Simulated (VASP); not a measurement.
Calculation: PBEsol GGA, VASP's PBE PAW potentials (set 64) (plane waves; VASP).

VASP ran on this input.

File POSCAR:
```
Ir3W
4.504080
  1.0000000000   0.0000000000   0.0000000000
 -0.5000000000   0.8660254702   0.0000000000
  0.0000000000   0.0000000000   0.9551784160
W Ir
2 6
Direct
  0.3333330000   0.6666670000   0.2500000000
  0.6666670000   0.3333330000   0.7500000000
  0.8330000000   0.6660000000   0.2500000000
  0.1670000000   0.8330000000   0.7500000000
  0.3340000000   0.1670000000   0.2500000000
  0.1670000000   0.3340000000   0.7500000000
  0.8330000000   0.1670000000   0.2500000000
  0.6660000000   0.8330000000   0.7500000000
```

INCAR:
```
! general
SYSTEM   =  Ir3W
PREC     =  Accurate
ENCUT    =  300
LREAL    =  .False.
LASPH    =  .True.

! electronic loop
EDIFF    =  1E-6
NELM     =  100
ALGO     =  Normal
LMAXMIX  =  6

! smearing
ISMEAR   =  0
SIGMA    =  0.2

! functional
GGA      =  PS

! ions
ISIF     =  2

! output
LWAVE    =  .False.
LCHARG   =  .False.
```

### KPOINTS
```
kpoints
0
gamma
 6 6 5
0 0 0
```

POTCAR, in this order: W_sv Ir (PBE.64 set). Program: vasp_std.

Output of the run:

OSZICAR:
```
       N       E                     dE             d eps       ncg     rms          rms(c)
DAV:   1     0.923671119381E+03    0.92367E+03   -0.28142E+04  2146   0.130E+03
DAV:   2     0.132821684020E+02   -0.91039E+03   -0.88259E+03  2080   0.527E+02
DAV:   3    -0.471693765413E+02   -0.60452E+02   -0.57309E+02  2403   0.142E+02
DAV:   4    -0.495019605388E+02   -0.23326E+01   -0.22721E+01  2472   0.259E+01
DAV:   5    -0.495707057976E+02   -0.68745E-01   -0.68604E-01  2393   0.406E+00    0.136E+02
DAV:   6    -0.464547029122E+02    0.31160E+01   -0.20759E+00  2811   0.916E+00    0.768E+01
DAV:   7    -0.450105175423E+02    0.14442E+01   -0.23381E+00  2468   0.102E+01    0.742E+00
DAV:   8    -0.448181988523E+02    0.19232E+00   -0.69670E-01  2688   0.624E+00    0.218E+00
DAV:   9    -0.448172638702E+02    0.93498E-03   -0.49509E-02  2555   0.146E+00    0.363E-01
DAV:  10    -0.448174362431E+02   -0.17237E-03   -0.20821E-03  2384   0.290E-01    0.198E-01
DAV:  11    -0.448174967100E+02   -0.60467E-04   -0.18017E-04  2610   0.816E-02    0.867E-02
DAV:  12    -0.448174602582E+02    0.36452E-04   -0.39532E-05  2363   0.494E-02    0.229E-02
DAV:  13    -0.448174600133E+02    0.24495E-06   -0.26476E-06  1888   0.108E-02
   1 F= -.44817460E+02 E0= -.44776836E+02  d E =-.812487E-01
```

**OUTCAR**
```
------------------------ aborting loop because EDIFF is reached ----------------------------------------
  FORCE on cell =-STRESS in cart. coord.  units (eV):
  Direction    XX          YY          ZZ          XY          YZ          ZX
  --------------------------------------------------------------------------------------
  Total      270.8138745    270.8139161    111.1210295      0.0000000     -0.0000000      0.0000000
  in kB     5740.4777859   5740.4786669   2355.4472708      0.0000000     -0.0000000      0.0000000
  external PRESSURE =    4612.1345746 kB  Pullay stress =       0.0000000 kB
  volume of cell :       75.58
      direct lattice vectors                 reciprocal lattice vectors
     4.504080000  0.000000000  0.000000000     0.222020923  0.128183830  0.000000000
    -2.252040000  3.900648000  0.000000000     0.000000000  0.256367660  0.000000000
     0.000000000  0.000000000  4.302200000     0.000000000  0.000000000  0.232439217
 POSITION                                       TOTAL-FORCE (eV/Angst)
 -----------------------------------------------------------------------------------
     -0.00000      2.60043      1.07555         0.000000      0.000000     -0.000000
      2.25204      1.30021      3.22665         0.000000     -0.000000     -0.000000
      2.25204      2.59783      1.07555         0.000000      0.362162      0.000000
     -1.12377      3.24924      3.22665        -0.313642      0.181081     -0.000000
      1.12827      0.65141      1.07555        -0.313642     -0.181081     -0.000000
      0.00000      1.30282      3.22665        -0.000000     -0.362162     -0.000000
      3.37581      0.65141      1.07555         0.313642     -0.181081      0.000000
      1.12377      3.24924      3.22665         0.313642      0.181081     -0.000000
 -----------------------------------------------------------------------------------
    total drift:                               -0.000257      0.000297      0.000069
  FREE ENERGIE OF THE ION-ELECTRON SYSTEM (eV)
  ---------------------------------------------------
  free  energy   TOTEN  =       -44.8174600133 eV

  energy  without entropy=      -44.7362113528  energy(sigma->0) =      -44.77683568
```
(Selected blocks of OUTCAR.)

File OUTCAR:
```
 val. band max:       19.1429456128   @ k =   0.1667   0.1667   0.2000

 cond. band min:      19.1518921812   @ k =   0.3333   0.3333   0.2000


 Fermi energy:        19.1452465488

 k-point     1 :       0.0000    0.0000    0.0000
  band No.  band energies     occupation
      1     -55.4086      2.00000
      2     -55.4012      2.00000
      3     -20.3219      2.00000
      4     -20.3219      2.00000
      5     -20.2748      2.00000
      6     -20.2748      2.00000
      7     -20.0800      2.00000
      8     -19.9944      2.00000
      9       4.2743      2.00000
     10       6.0716      2.00000
     11       6.0716      2.00000
     12       6.0985      2.00000
     13       6.2913      2.00000
     14       7.0158      2.00000
     15       7.0158      2.00000
     16       7.0888      2.00000
     17       7.2756      2.00000
     18       7.2757      2.00000
     19       7.4855      2.00000
     20      10.3291      2.00000
     21      11.8332      2.00000
     22      11.8609      2.00000
     23      11.8609      2.00000
     24      13.2362      2.00000
     25      13.2362      2.00000
     26      13.7210      2.00000
     27      13.7210      2.00000
     28      14.0553      2.00000
     29      14.0553      2.00000
     30      14.1060      2.00000
     31      15.2897      2.00000
     32      15.4925      2.00000
     33      15.4926      2.00000
     34      15.8247      2.00000
     35      15.8247      2.00000
     36      16.4679      2.00000
     37      17.1004      2.00000
     38      18.3709      2.00000
     39      18.3709      2.00000
     40      20.4922      0.00000
     41      22.3299      0.00000
     42      22.3299      0.00000
     43      23.2551      0.00000
     44      23.2552      0.00000
     45      23.3741      0.00000
     46      23.7151      0.00000
     47      25.5345      0.00000
     48      25.5345      0.00000
     49      25.8942      0.00000

 k-point     2 :       0.1667    0.0000    0.0000
...
```

At this cut-off the stress carries a Pulay error, which pulls relaxed volumes low. Unless said otherwise, spin-orbit coupling is left out, though it shifts the bands of the heavy elements here.

The structure comes from an Ir3W entry of the Crystallography Open Database whose a axis looks far too short, probably a misprint: here atoms sit only 2.25 Å apart and the pressure is about 461 GPa. The results thus belong to a hypothetical, strongly compressed cell, not to Ir3W at ambient pressure. The cell was not relaxed at this level, and it is the entry's cell with its lattice scaled by 0.98, so its volume is 5.9 % below the entry's.
